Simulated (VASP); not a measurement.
All values below come from r2SCAN meta-GGA, VASP's PBE PAW potentials (set 64) (plane waves; VASP).

VASP ran on this input.

**INCAR**
```
ALGO=Normal
EDIFF=1E-6
EDIFFG=-0.02
ENCUT=400
IBRION=2
ISIF=3
ISMEAR=0
LASPH=.True.
LCHARG=.False.
LMAXMIX=4
LMIXTAU=.True.
LREAL=.False.
LWAVE=.False.
METAGGA=R2SCAN
NELM=100
NSW=60
PREC=Accurate
SIGMA=0.05
SYSTEM=InAgSe2
```

POSCAR:
```
InAgSe2
1
   -3.0634271213     3.0634271213     5.9633613287
    3.0634271213    -3.0634271213     5.9633613287
    3.0634271213     3.0634271213    -5.9633613287
In Ag Se
2 2 4
Direct
  0.2500000000   0.7500000000   0.5000000000
  0.5000000000   0.5000000000   0.0000000000
  0.0000000000   1.0000000000   0.0000000000
  0.7500000000   0.2500000000   0.5000000000
  0.6188622000   0.6250000000   0.4938622000
  0.3750000000   0.8688622000   0.9938622000
  0.1311378000   0.1250000000   0.5061378000
  0.8750000000   0.3811378000   0.0061378000
```

KPOINTS:
```
Automatic mesh
0
Gamma
5 5 5
0 0 0
```

POTCAR, in this order: In_d Ag Se (PBE.64 set). Program: vasp_std.

**Question.** What will the output report for the number of irreducible k-points (NKPTS), number of bands (NBANDS), largest plane-wave count, number of space-group operations, FFT grid (NGX, NGY, NGZ)?

**Answer.** 
The number of irreducible k-points (NKPTS) is 18 and the number of bands (NBANDS) is 43. The largest plane-wave count comes out as 4083 and the number of space-group operations comes out as 8. The FFT grid (NGX, NGY, NGZ) is 48 × 48 × 48.

The structure comes from a computed database's InAgSe2 entry (I-42d); how it stands against other phases isn't given here. It was relaxed first. The start is the result of an earlier pass.
